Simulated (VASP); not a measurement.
Level of theory: LDA (Ceperley-Alder, Perdew-Zunger), VASP's LDA PAW potentials (set 64) (plane waves; VASP).

VASP input:

**KPOINTS**
```
kpoints
0
G
  10 10 10
0 0 0
```

File POSCAR:
```
LiCrO2
4.9321960
  0.2920732811   0.1686286539   0.9414125190
 -0.2920732811   0.1686286539   0.9414125190
  0.0000000000  -0.3372571123   0.9414125198
Li Cr O
1 1 2
Cartesian
  0.0000000000   0.0000000000   0.0000000000
  0.0000000000   0.0000000978   1.4121187789
  0.0000000000   0.0000000474   0.6841715097
  0.0000000000   0.0000001481   2.1400660481
```

INCAR:
```
SYSTEM = LiCrO2
PREC = Accurate; ENCUT = 520; LREAL = .False.
LASPH = .True.
EDIFF = 1E-7; NELM = 100; ALGO = Normal
LMAXMIX = 4
ISMEAR = -5
ISPIN = 2
ISIF = 2
LWAVE = .False.; LCHARG = .True.; LORBIT = 11
NEDOS = 601
LEFG = .True.
```

POTCAR, in this order: Li_sv Cr_pv O (LDA.64 set). Program: vasp_std. The INCAR's line for the spin-polarised start is left out here.

The run has a spin-polarised start. Other spin orders were not tried in this run.

**Question.** What does the run give for the energy per atom (σ→0), cell moment?

**Answer.** 
- energy per atom (σ→0): -8.072 eV/atom
- cell moment: 3.00 μB

File OSZICAR:
```
...
DAV:  12    -0.322869097873E+02   -0.13570E-02   -0.10264E-02 11816   0.119E+00    0.240E-01
DAV:  13    -0.322868747058E+02    0.35082E-04   -0.11213E-03 10290   0.338E-01    0.861E-02
DAV:  14    -0.322868250517E+02    0.49654E-04   -0.23806E-04 10520   0.115E-01    0.337E-02
DAV:  15    -0.322868208666E+02    0.41851E-05   -0.53895E-05 11214   0.660E-02    0.325E-02
DAV:  16    -0.322868232331E+02   -0.23665E-05   -0.11586E-05 10234   0.434E-02    0.759E-03
DAV:  17    -0.322868230517E+02    0.18143E-06   -0.54636E-06 10008   0.194E-02    0.398E-03
DAV:  18    -0.322868229993E+02    0.52305E-07   -0.35284E-07  8784   0.537E-03
   1 F= -.32286823E+02 E0= -.32286823E+02  d E =0.000000E+00  mag=     3.0000
```

The structure comes from a computed database's LiCrO2 entry (R-3m); how it stands against other phases isn't given here. It was relaxed first.
